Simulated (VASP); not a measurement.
## Ni: a series in biaxial strain in the (111) plane

Wanted: the elastic response of Ni to biaxial strain in the (111) plane, with a fit that predicts a row left out.

Program: VASP 6.6.1. Level of theory: r2SCAN, spin-polarised from a ferromagnetic start (one magnetic atom a cell); plane waves and PAW (Ni), in the first sound run; inputs show where later runs differ. Results are calculated unless marked as measured.

This is a report of a sequence of runs, with most program output left out.

### Step 1. Starting point

Symmetry: Fm-3m, No. 225, cubic system. The conventional cell has a = 3.520 Å, b = 3.520 Å, c = 3.520 Å, α = 90.00°, β = 90.00°, γ = 90.00°. Nearest to Ni lie 12 Ni at 2.49 Å.

### Step 2. Relax the crystal, r2SCAN

The series starts from the cell that this level prefers, so that zero strain is near zero stress.

This step took 2 runs in a row; the last is shown.

Level: r2SCAN, spin-polarised from a ferromagnetic start (one magnetic atom a cell); plane waves and PAW (Ni).

File INCAR:

```
SYSTEM = Ni
PREC = Accurate
ENCUT = 450
EDIFF = 1E-07
NELM = 120
ISMEAR = 1
SIGMA = 0.15
LREAL = .FALSE.
ALGO = Normal
METAGGA = R2SCAN
LASPH = .TRUE.
NBANDS = 12
ISPIN = 2
MAGMOM = 1.6
LMAXMIX = 4
LORBIT = 11
LWAVE = .FALSE.
LCHARG = .FALSE.
KPAR = 8
IBRION = 2
NSW = 40
ISIF = 3
EDIFFG = -0.005
POTIM = 0.4
```

File POSCAR:

```
Ni
1.0
    0.0000000000      1.7395418907      1.7395418907
    1.7395418907      0.0000000000      1.7395418907
    1.7395418907      1.7395418907      0.0000000000
Ni
1
Direct
    0.0000000000      0.0000000000      0.0000000000
```

File KPOINTS:

```
Automatic mesh
0
Gamma
29 29 29
0 0 0
```

Potentials, in the order of the species: Ni (PBE family, release 64).

The run is started by

```
$ mpirun -np 8 vasp_std
```

It took 3.3 min on 8 MPI ranks of AMD EPYC 7R43, shared host; peak memory 1.6 GiB.

Read from the output:

- energy(sigma→0) of the program: -11.9433 eV
- stress, compression positive: -0.06 along [111], -0.06 across it (mean), GPa
- volume: 10.523 Å³
- ionic steps: 3

### Step 3. Strain along the normal, r2SCAN

One member in full: the plane is strained by -2 %, and the strain along the normal is moved by secant steps until the normal stress is under 0.012 GPa or five steps are spent; the atoms relax at each step.

This step took 3 runs, each at a new trial strain with the atoms of the one before; the last is shown.

Level: r2SCAN, spin-polarised from a ferromagnetic start (one magnetic atom a cell); plane waves and PAW (Ni).

INCAR: that of step 2 with these lines changed.

```diff
@@ -18,7 +18,7 @@
 LCHARG = .FALSE.
-KPAR = 8
-IBRION = 2
-NSW = 40
-ISIF = 3
-EDIFFG = -0.005
-POTIM = 0.4
+KPAR = 2
+IBRION = 1
+NSW = 25
+ISIF = 2
+EDIFFG = -0.004
+POTIM = 0.3
```

File POSCAR:

```
Ni
1.0
    0.0368866780      1.7413766530      1.7413766530
    1.7413766530      0.0368866780      1.7413766530
    1.7413766530      1.7413766530      0.0368866780
Ni
1
Direct
    0.0000000000      0.0000000000      0.0000000000
```

KPOINTS is that of step 2.

The run is started by

```
$ mpirun -np 2 vasp_std
```

Wall time 19 min (2 MPI ranks); peak memory 0.77 GiB.

Numbers from this step:

```
energy(sigma→0) of the program : -11.9297 eV
stress, compression positive   : 0.01 along [111], 10.21 across it (mean), GPa
ionic steps                    : 1
```

### Step 4. The whole series

The other members went through these steps as far as the tables show, with the same cutoff and, step by step, the same mesh; 23 runs are not shown, of which 4 ended short or failed. The session took 16 core hours (wall time by ranks) on a shared machine.

```tsv
in-plane strain (%)	strain along the normal (%)	in-plane stress, tension positive (GPa)	energy above the unstrained row (meV/atom)
-2.000	1.181	-10.211	13.496
-1.500	0.877	-7.424	7.572
-1.000	0.573	-4.794	3.403
-0.500	0.273	-2.302	0.914
0	-0.019	0.058	0.000
```

Slopes at zero strain, from cubics through all rows: strain ratio -0.572, stress over strain 460 GPa.

### Step 5. Summary of results

```yaml
ratio_of_normal_to_in_plane_strain: -0.572
biaxial_modulus: 460 GPa
```

What this shows: As a check, the curvature of the energy gives 438 GPa for the same modulus (energy per volume = M × strain²), 5 % from the slope of the stress. The energy also has a linear term worth 0.26 GPa that the stress column lacks, a mark of the finite basis or of the smearing. These are static values: temperature and zero-point motion are left out. In a metal the slopes also depend on mesh and smearing, which were held through the series.

[Lines on the potential files, build, host, timing and source positions are cut from VASP's logs without a mark.]

[Logs are printed without paths, hosts, clocks, repeated set-up lines and the standing remarks that a program may print on its own settings, such as how far it seeks lower states.]

[Hosts, paths, dates, database ids (printed as entryN), source tags and the programs' standing remarks are cut or masked in the printed files.]

[In band tables of VASP the shares of atoms and orbitals are scaled to a sum of 1 inside the atoms' spheres.]
